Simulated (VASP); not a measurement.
Method: PBEsol GGA, VASP's PBE PAW potentials (set 64) (plane waves; VASP).

VASP input:

INCAR:
```
! general
SYSTEM   =  HgO
PREC     =  Accurate
ENCUT    =  400
LREAL    =  F
LASPH    =  T

! electronic loop
EDIFF    =  1E-6
NELM     =  100
ALGO     =  Normal
LMAXMIX  =  6

! smearing
ISMEAR   =  0
SIGMA    =  0.01

! functional
GGA      =  PS

! ions
ISIF     =  2

! output
LWAVE    =  F
LCHARG   =  F
```

POSCAR:
```
HgO
8.8442050
  0.4091498331   0.0000000000   0.0000000000
 -0.2045748600   0.3543341657   0.0000000000
  0.0000000000   0.0000000000   1.0000000000
Hg O
3 3
Direct
  0.2402700000   0.2402700000   0.5000000000
  0.7597300000   0.0000000000   0.8333330000
  0.0000000000   0.7597300000   0.1666670000
  0.5406100000   0.5406100000   0.0000000000
  0.4593900000   0.0000000000   0.3333330000
  0.0000000000   0.4593900000   0.6666670000
```

KPOINTS:
```
Automatic
0
G
  7 7 3
```

POTCAR, in this order: Hg O (PBE.64 set). Program: vasp_std.

What will the output report for the number of irreducible k-points (NKPTS), largest plane-wave count, number of space-group operations, FFT grid (NGX, NGY, NGZ)?

The number of irreducible k-points (NKPTS) is 20. The largest plane-wave count is 1836, the number of space-group operations comes out as 6 and the FFT grid (NGX, NGY, NGZ) is 24 × 24 × 60.

The structure comes from a computed database's HgO entry (P3_121); how it stands against other phases isn't given here. The cell was not relaxed at this level.
